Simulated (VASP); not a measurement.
# MgTeS (Cm) in VASP: single point with r2SCAN

Aim: the single point of MgTeS with r2SCAN.

All numbers are computed with VASP 6.6.1; they aren't measurements. Logs are shortened: lines on timing, memory, paths and dates and some standing lists are left out, and cuts for length are marked.

### Step 1. Starting point

Symmetry: Cm, No. 8, monoclinic system. The conventional cell has a = 7.536 Å, b = 4.129 Å, c = 5.568 Å, α = 90.00°, β = 114.81°, γ = 90.00°. Around Mg (site symmetry m) lie 3 S at 2.67 Å and 3 Te at 2.90 to 2.91 Å. S (site symmetry m) has 1 Te at 2.45 Å and 3 Mg at 2.67 Å as nearest neighbours. Te (site symmetry m) has 1 S at 2.45 Å as nearest neighbours.

The cell was built by a generator and needn't be a form met in nature.

### Step 2. Single point, r2SCAN

Contents of POSCAR:

```
MgTeS
1.0
    3.7673763089     -2.0646197741      0.0542275744
    3.7673763089      2.0646197741      0.0542275744
   -2.4087530995      0.0000000000      5.0204716427
Mg S Te
1 1 1
Direct
    0.5105938064      0.5105938064      0.5329381832
    0.9003483381      0.9003483381      0.7431166314
    0.0890578554      0.0890578554      0.2239451854
```

Contents of INCAR.step1:

```
  PREC = Accurate
  ENCUT = 520
  ISMEAR = 0
  SIGMA = 0.01
  LREAL = F
  LASPH = T
  NELM = 100
  NBANDS = 14
  GGA = PE
  ALGO = Normal
  EDIFF = 1E-4
  LWAVE = T
  LCHARG = F
```

Contents of INCAR.step2:

```
  PREC = Accurate
  ENCUT = 520
  EDIFF = 1E-6
  ISMEAR = 0
  SIGMA = 0.01
  LREAL = F
  LASPH = T
  NELM = 100
  ALGO = Normal
  ISIF = 2
  LWAVE = F
  LCHARG = F
  METAGGA = R2SCAN
  LMIXTAU = T
  NBANDS = 14
  ISTART = 1
```

Contents of KPOINTS:

```
regular mesh
0
Gamma
  8 8 6
```

Potentials or basis: VASP PAW PBE potentials, release 64 (Mg, S, Te).

Started as:

```
$ cat potpaw_PBE.64/Mg/POTCAR potpaw_PBE.64/S/POTCAR potpaw_PBE.64/Te/POTCAR > POTCAR
$ cp INCAR.step1 INCAR
$ mpirun -np 1 vasp_std > vasp.out
$ cp INCAR.step2 INCAR
$ mpirun -np 1 vasp_std > vasp.out
```

OUTCAR:

```text
PREC = Accurate
   ENCUT = 520
   EDIFF = 1E-6
   ISMEAR = 0
   LREAL = F
   LASPH = T
   NELM = 100
   ISIF = 2
   METAGGA = R2SCAN
   ISTART = 1

 ion  position               nearest neighbor table
   1  0.511  0.511  0.533-   2 2.67   2 2.67   2 2.67   3 2.90   3 2.90   3 2.91
   2  0.900  0.900  0.743-   3 2.45   1 2.67   1 2.67   1 2.67
   3  0.089  0.089  0.224-   2 2.45   1 2.90   1 2.90   1 2.91

  LATTYP: Found a base centered monoclinic cell.
 ALAT       =     7.5355331285
 B/A-ratio  =     0.5479691321
 C/A-ratio  =     0.7389541303
 COS(beta)  =    -0.4195533518

  Lattice vectors:

 A1 = (   3.7673763089,  -2.0646197741,   0.0542275744)
 A2 = (   3.7673763089,   2.0646197741,   0.0542275744)
 A3 = (  -2.4087530995,   0.0000000000,   5.0204716427)

Analysis of symmetry for initial positions (statically):
=====================================================================
 Subroutine PRICEL returns:
 Original cell was already a primitive cell.

 Routine SETGRP: Setting up the symmetry group for a
 base centered monoclinic supercell.

 Subroutine GETGRP returns: Found  2 space group operations
 (whereof  2 operations were pure point group operations)
 out of a pool of  4 trial point group operations.

The static configuration has the point symmetry C_1h.

Analysis of symmetry for dynamics (positions and initial velocities):
=====================================================================
 Subroutine PRICEL returns:
 Original cell was already a primitive cell.

 Routine SETGRP: Setting up the symmetry group for a
 base centered monoclinic supercell.

 Subroutine GETGRP returns: Found  2 space group operations
 (whereof  2 operations were pure point group operations)
 out of a pool of  4 trial point group operations.

The dynamic configuration has the point symmetry C_1h.

 Subroutine INISYM returns: Found  2 space group operations
 (whereof  2 operations are pure point group operations),
 and found     1 'primitive' translations

----------------------------------------------------------------------------------------

                                     Primitive cell

  volume of cell :      78.6398

  direct lattice vectors                    reciprocal lattice vectors
     3.767376309 -2.064619774  0.054227574     0.131808087 -0.242175342  0.063239703
     3.767376309  2.064619774  0.054227574     0.131808087  0.242175342  0.063239703
    -2.408753100  0.000000000  5.020471643    -0.002847395  0.000000000  0.197818332

  length of vectors
     4.296361216  4.296361216  5.568413330     0.282880767  0.282880767  0.197838824

  position of ions in fractional coordinates (direct lattice)
     0.510593806  0.510593806  0.532938183
     0.900348338  0.900348338  0.743116631
     0.089057855  0.089057855  0.223945185

  ion indices of the primitive-cell ions
   primitive index   ion index
                 1           1
                 2           2
                 3           3

----------------------------------------------------------------------------------------

 KPOINTS: regular mesh

Automatic generation of k-mesh.
 Grid dimensions read from file:
 generate k-points for:    8    8    6

 Generating k-lattice:

  Cartesian coordinates                     Fractional coordinates (reciprocal lattice)
     0.016476011 -0.030271918  0.007904963     0.125000000 -0.000000000  0.000000000
     0.016476011  0.030271918  0.007904963    -0.000000000  0.125000000  0.000000000
    -0.000474566  0.000000000  0.032969722     0.000000000  0.000000000  0.166666667

  Length of vectors
     0.035360096  0.035360096  0.032973137

  Shift w.r.t. Gamma in fractional coordinates (k-lattice)
     0.000000000  0.000000000  0.000000000

 Subroutine IBZKPT returns following result:
 ===========================================

 Found    114 irreducible k-points:

 Following reciprocal coordinates:
            Coordinates               Weight
  0.000000  0.000000  0.000000      1.000000
  0.125000 -0.000000 -0.000000      4.000000
  0.250000 -0.000000 -0.000000      4.000000
  0.375000  0.000000 -0.000000      4.000000
  0.500000 -0.000000 -0.000000      2.000000
  0.125000  0.125000 -0.000000      2.000000
[... 16 lines left out ...]
  0.125000 -0.000000  0.166667      4.000000
  0.250000 -0.000000  0.166667      4.000000
 [... further k-points ...]
   k-points           NKPTS =    114   k-points in BZ     NKDIM =    114   number of bands    NBANDS=     14
   number of dos      NEDOS =    301   number of ions     NIONS =      3
   total plane-waves  NPLWV =  43008
   dimension x,y,z NGX =    32 NGY =   32 NGZ =   42
   dimension x,y,z NGXF=    64 NGYF=   64 NGZF=   84
   ions per type =               1   1   1
   NGX,Y,Z   is equivalent  to a cutoff of  12.38, 12.38, 12.54 a.u.
   NGXF,Y,Z  is equivalent  to a cutoff of  24.76, 24.76, 25.08 a.u.
 SYSTEM =  unknown system
   PREC   = accura    normal or accurate (medium, high low for compatibility)
   ISTART =      1    job   : 0-new  1-cont  2-samecut
   ICHARG =      0    charge: 1-file 2-atom 10-const
   ISPIN  =      1    spin polarized calculation?
   LNONCOLLINEAR =      F non collinear calculations
   LSORBIT =      F    spin-orbit coupling
   LASPH  =      T    aspherical Exc in radial PAW
   ENCUT  =  520.0 eV  38.22 Ry    6.18 a.u.   7.99  7.99 10.35*2*pi/ulx,y,z
   NELM   =    100;   NELMIN=  2; NELMDL=  0     # of ELM steps
   EDIFF  = 0.1E-05   stopping-criterion for ELM
   LREAL  =      F    real-space projection
   EDIFFG = 0.1E-04   stopping-criterion for IOM
   NSW    =      0    number of steps for IOM
   IBRION =     -1    ionic relax: 0-MD 1-quasi-New 2-CG
   NFREE  =      0    steps in history (QN), initial steepest desc. (CG)
   ISIF   =      2    stress and relaxation
   ISYM   =      2    0-nonsym 1-usesym 2-fastsym
   POTIM  = 0.5000    time-step for ionic-motion
   TEBEG  =    0.0;   TEEND  =   0.0 temperature during run
   PSTRESS=    0.0 pullay stress
   NELECT =      14.0000    total number of electrons
   NUPDOWN=      -1.0000    fix difference up-down
   EMIN   =  10.00;   EMAX   =-10.00  energy-range for DOS
   EFERMI =   0.00;   METHOD = LEGACY
   ISMEAR =     0;   SIGMA  =   0.01  broadening in eV -4-tet -1-fermi 0-gaus
   EFERMI_NEDOS =   21; number of points for ismear=-14 and -15
   IALGO  =     38    algorithm
   IMIX   =      4    mixing-type and parameters
     AMIX     =   0.40;   BMIX     =  1.00
     AMIX_MAG =   1.60;   BMIX_MAG =  1.00
  volume/ion in A,a.u.               =      26.21       176.90
  Fermi-wavevector in a.u.,A,eV,Ry     =   0.920951  1.740346 11.539799  0.848151
  Thomas-Fermi vector in A             =   2.046314
   LORBIT       =      0    0 simple, 1 ext, 2 COOP (PROOUT), +10 PAW based schemes
   METAGGA = R2SCAN    functional components
   LHFCALC =     F    Hartree Fock is set to
   AEXX    =    0.0000 exact exchange contribution
   IVDW    =     0    specifies the selected vdW correction
   LEPSILON=     F    determine dielectric tensor
   LRPA    =     F    only Hartree local field effects (RPA)
 non-spin polarized calculation
 Gauss-broadening in eV      SIGMA  =   0.01
  energy-cutoff  :      520.00
  volume of cell :       78.64
 maximum number of plane-waves:      2134
   NGX = 15   NGY = 15   NGZ = 21

 number of electron      14.0000000 magnetization

 Free energy of the ion-electron system (eV)
  ---------------------------------------------------
  ext. energy  EPLUGINS =         0.00000000
  ---------------------------------------------------
  free energy    TOTEN  =       -39.73249459 eV

  energy without entropy =      -39.73249456  energy(sigma->0) =      -39.73249457

 E-fermi :   4.3284     XC(G=0):  -9.1332

 val. band max:        4.3006728161   @ k =   0.2500   0.2500   0.1667
 cond. band min:       4.3564853328   @ k =   0.1250   0.1250   0.3333
 fundamental gap:      0.0558125167
 Fermi energy:         4.3283772199

 k-point     1 :       0.0000    0.0000    0.0000
  band No.  band energies     occupation
      1     -10.5263      2.00000
      2      -6.2615      2.00000
      3      -2.1413      2.00000
      4       1.2129      2.00000
      5       1.4388      2.00000
      6       3.4408      2.00000
      7       3.6506      2.00000
      8       6.3127      0.00000
      9       7.0046      0.00000
     10       9.2629      0.00000
     11      10.1679      0.00000
     12      10.2977      0.00000
     13      10.5983      0.00000
     14      11.3963      0.00000

 k-point     2 :       0.1250   -0.0000   -0.0000
  band No.  band energies     occupation
      1     -10.4597      2.00000
      2      -6.2730      2.00000
      3      -2.0261      2.00000
      4       0.9802      2.00000
      5       1.2297      2.00000
      6       3.0982      2.00000
      7       3.3264      2.00000
      8       6.5219      0.00000
      9       7.4925      0.00000
     10       9.0293      0.00000
     11       9.9959      0.00000
     12      10.2908      0.00000
     13      10.9840      0.00000
     14      11.6565      0.00000

 k-point     3 :       0.2500   -0.0000   -0.0000
  band No.  band energies     occupation
      1     -10.2898      2.00000
      2      -6.3015      2.00000
      3      -1.7466      2.00000
      4       0.1755      2.00000
      5       1.0728      2.00000
      6       2.4339      2.00000
      7       2.9397      2.00000
      8       6.4665      0.00000
      9       7.8665      0.00000
     10       8.4188      0.00000
     11      10.2596      0.00000
     12      10.8418      0.00000
     13      12.0426      0.00000
     14      12.4765      0.00000
[... 324 lines left out ...]
 k-point    23 :       0.1250   -0.0000    0.1667
  band No.  band energies     occupation
      1     -10.3350      2.00000
      2      -6.8092      2.00000
      3      -1.1229      2.00000
      4       0.7927      2.00000
      5       1.1987      2.00000
      6       3.2327      2.00000
      7       3.5740      2.00000
      8       5.7525      0.00000
      9       7.5359      0.00000
     10       8.7707      0.00000
     11       9.8694      0.00000
     12      10.2772      0.00000
     13      11.2776      0.00000
     14      11.9541      0.00000

 k-point    24 :       0.2500   -0.0000    0.1667
  band No.  band energies     occupation
      1     -10.1615      2.00000
      2      -6.8074      2.00000
      3      -0.8235      2.00000
      4      -0.0677      2.00000
      5       1.0359      2.00000
      6       2.7981      2.00000
      7       3.0315      2.00000
      8       5.5450      0.00000
      9       7.6281      0.00000
     10       8.6378      0.00000
     11      10.3924      0.00000
     12      10.8656      0.00000
     13      11.5201      0.00000
     14      12.3985      0.00000

 [... further k-points ...]
[... 5 lines left out ...]
  --------------------------------------------------------------------------------------
  -------------------------------------------------------------------------------------
  Total       -0.0885733     -0.1402310     -0.0046296      0.0000000      0.0000000      0.0061694
  in kB       -1.8045587     -2.8570116     -0.0943215      0.0000000      0.0000000      0.1256924
  external PRESSURE =      -1.5852973 kB  Pullay stress =       0.0000000 kB

 VOLUME and BASIS-vectors are now :
 -----------------------------------------------------------------------------
  energy-cutoff  :      520.00
  volume of cell :       78.64
      direct lattice vectors                 reciprocal lattice vectors
     3.767376309 -2.064619774  0.054227574     0.131808087 -0.242175342  0.063239703
     3.767376309  2.064619774  0.054227574     0.131808087  0.242175342  0.063239703
    -2.408753100  0.000000000  5.020471643    -0.002847395  0.000000000  0.197818332

 POSITION                                       TOTAL-FORCE (eV/Angst)
 -----------------------------------------------------------------------------------
      2.56348      0.00000      2.73098        -0.003736      0.000000     -0.003074
      4.99392      0.00000      3.82844        -0.006864      0.000000     -0.030385
      0.13160      0.00000      1.13397         0.010600      0.000000      0.033458
 -----------------------------------------------------------------------------------
    total drift:                                0.002084      0.000000      0.001238

  FREE ENERGIE OF THE ION-ELECTRON SYSTEM (eV)
  ---------------------------------------------------
  free  energy   TOTEN  =       -39.7324945876 eV

  energy  without entropy=      -39.7324945600  energy(sigma->0) =      -39.73249457
```

Run time: 7.3 min. Hardware: 1 thread of AMD EPYC 9R45 (Zen 5), shared host; peak memory 0.28 GiB.

Results:

```
Free energy            : -39.7325 eV
Pressure               : -0.2 GPa
Largest force          : 0.035 eV/Å
Band gap on the k mesh : 0.06 eV, indirect (least direct gap 0.07 eV)
```

Forces in eV/Å, atoms in the order of the input:
```
Mg  -0.004  0.000 -0.003
S   -0.007  0.000 -0.030
Te   0.011  0.000  0.033
```

Levels at points of the mesh, in eV from the valence-band top:
| k point | band 5 | band 6 | band 7 | band 8 | band 9 | band 10 |
| --- | --- | --- | --- | --- | --- | --- |
| (0.00, 0.00, 0.00) | -2.86 | -0.86 | -0.65 | 2.01 | 2.70 | 4.96 |
| (0.50, 0.00, 0.00) | -3.39 | -2.20 | -1.81 | 1.29 | 2.78 | 3.90 |
| (0.50, 0.50, 0.00) | -3.73 | -3.23 | -0.11 | 0.38 | 2.91 | 6.25 |
| (0.00, 0.00, 0.50) | -3.18 | -0.74 | -0.22 | 0.06 | 2.66 | 4.62 |
| (0.50, 0.00, 0.50) | -3.99 | -2.73 | -0.55 | 1.05 | 2.67 | 5.85 |
| (0.50, 0.50, 0.50) | -3.15 | -1.92 | -1.43 | 2.00 | 2.93 | 4.28 |

Caveat: the PAW data sets were made with another functional, which shifts forces and pressure a little; spin-orbit coupling is left out, which moves the levels of the heavy elements. A k mesh can miss the band edges.
